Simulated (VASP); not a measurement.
Given:

```
NiSi2
1.0
    0.00000     2.67882     2.67882
    2.67882     0.00000     2.67882
    2.67882     2.67882     0.00000
Si Ni
2 1
Cartesian
  1.33941   1.33941   1.33941
  4.01823   4.01823   4.01823
  0.00000   0.00000   0.00000
```

All values below come from LDA (Ceperley-Alder, Perdew-Zunger), VASP's LDA PAW potentials (set 64) (plane waves; VASP). Numerical set-up: 480 eV cut-off, 14×14×14 Γ-centred mesh, first-order Methfessel-Paxton smearing of 0.10 eV, potentials Si Ni.

Stress in GPa, positive for a compressed cell; the cube axes lie along x, y and z, and the ions stay on their sites.

```csv
strain,σxx,σyy,σzz
none,-0.34,-0.34,-0.34
εzz = +0.5 %,-1.06,-1.06,-1.32
εzz = -0.5 %,0.40,0.40,0.65
εzz = +1.0 %,-1.74,-1.74,-2.31
εzz = -1.0 %,1.17,1.17,1.69
εzz = +1.5 %,-2.41,-2.41,-3.31
εzz = +2.0 %,-3.06,-3.06,-4.31
```

Task: Fit C11 and C12 to these rows, and predict the stress for εzz = +2.5 %.

Result: Least squares on Δσ_i = −C11 ε_i − C12 (ε_j + ε_k) over all components shown gives C11 = 199 GPa and C12 = 139 GPa, and so σxx, σyy, σzz = -3.82, -3.82, -5.31 GPa. The run gave -3.71, -3.71, -5.29 GPa; the difference holds the non-linear terms and numerical noise.

Left out are shears, moved atoms, failed runs and, from the fit, strains over 2.5 %.

The compound is NiSi2 in the fluorite structure. The run is not spin-polarised, so no magnetic state was tried.
